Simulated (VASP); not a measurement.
VASP input:

### INCAR
```
SYSTEM = NbC
PREC = Accurate
ENCUT = 520
EDIFF = 1E-6
NELM = 100
ALGO = Normal
LREAL = .FALSE.
LASPH = .TRUE.
ISMEAR = 1
SIGMA = 0.1
GGA = PE
LMAXMIX = 4
LWAVE = .FALSE.
LCHARG = .FALSE.
ISIF = 2
LEPSILON = .TRUE.
```

KPOINTS:
```
Automatic mesh
0
Gamma
10 10 10
0 0 0
```

File POSCAR:
```
NbC
1
    0.0000000000     2.2797000000     2.2797000000
    2.2797000000     0.0000000000     2.2797000000
    2.2797000000     2.2797000000     0.0000000000
Nb C
1 1
Direct
  0.0000000000   0.0000000000   0.0000000000
  0.5000000000   0.5000000000   0.5000000000
```

POTCAR, in this order: Nb_sv C (PBE.64 set). Program: vasp_std.

Output of the run:

**OUTCAR**
```


 HEAD OF MICROSCOPIC STATIC DIELECTRIC TENSOR (INDEPENDENT PARTICLE, excluding Hartree and local field effects)
 ------------------------------------------------------
          43.064499    -0.000000     0.000000
           0.000000    43.064499    -0.000000
           0.000000     0.000000    43.064499
 ------------------------------------------------------

 MACROSCOPIC STATIC DIELECTRIC TENSOR (including local field effects in DFT)
 ------------------------------------------------------
          42.854578     0.000000     0.000000
           0.000000    42.854578     0.000000
          -0.000000    -0.000000    42.854578
 ------------------------------------------------------

 PIEZOELECTRIC TENSOR (including local field effects)  for field in x, y, z        (e  Angst)
          XX          YY          ZZ          XY          YZ          ZX
  --------------------------------------------------------------------------------
  x     0.00000     0.00000     0.00000     0.00000     0.00000     0.00000
  y     0.00000     0.00000     0.00000     0.00000     0.00000     0.00000
  z     0.00000     0.00000     0.00000     0.00000     0.00000     0.00000

 PIEZOELECTRIC TENSOR (including local field effects)  for field in x, y, z        (C/m^2)
          XX          YY          ZZ          XY          YZ          ZX
  --------------------------------------------------------------------------------
  x     0.00000     0.00000     0.00000     0.00000     0.00000     0.00000
  y     0.00000     0.00000     0.00000     0.00000     0.00000     0.00000
  z     0.00000     0.00000     0.00000     0.00000     0.00000     0.00000

 BORN EFFECTIVE CHARGES (including local field effects) (in |e|, cummulative output)
 ---------------------------------------------------------------------------------
 ion    1
    1     2.06136     0.00000     0.00000
    2     0.00000     2.06136     0.00000
    3     0.00000     0.00000     2.06136
 ion    2
    1    -2.06136     0.00000     0.00000
    2     0.00000    -2.06136     0.00000
    3     0.00000     0.00000    -2.06136
```
(Selected blocks of OUTCAR.)

Task: The run ends quietly. Is anything wrong with it?

Result: The cause: LEPSILON was set for a metal. The run ends without an error. Against the sound run, the energy per atom (σ→0) is nearly the same; the pressure stays essentially unchanged. To mend it, drop LEPSILON, since a metal has no finite static dielectric tensor or Born charges. The plain static run on this cell (PBE GGA, plane waves, VASP's PBE PAW potentials (set 64)) converges, and its OSZICAR ends with
```
   1 F= -.20502955E+02 E0= -.20503125E+02  d E =0.510570E-03
```

The compound is NbC in the rock salt structure. The cell was not relaxed at this level. The electron count is odd and the run is not spin-polarised, which forces a metal.
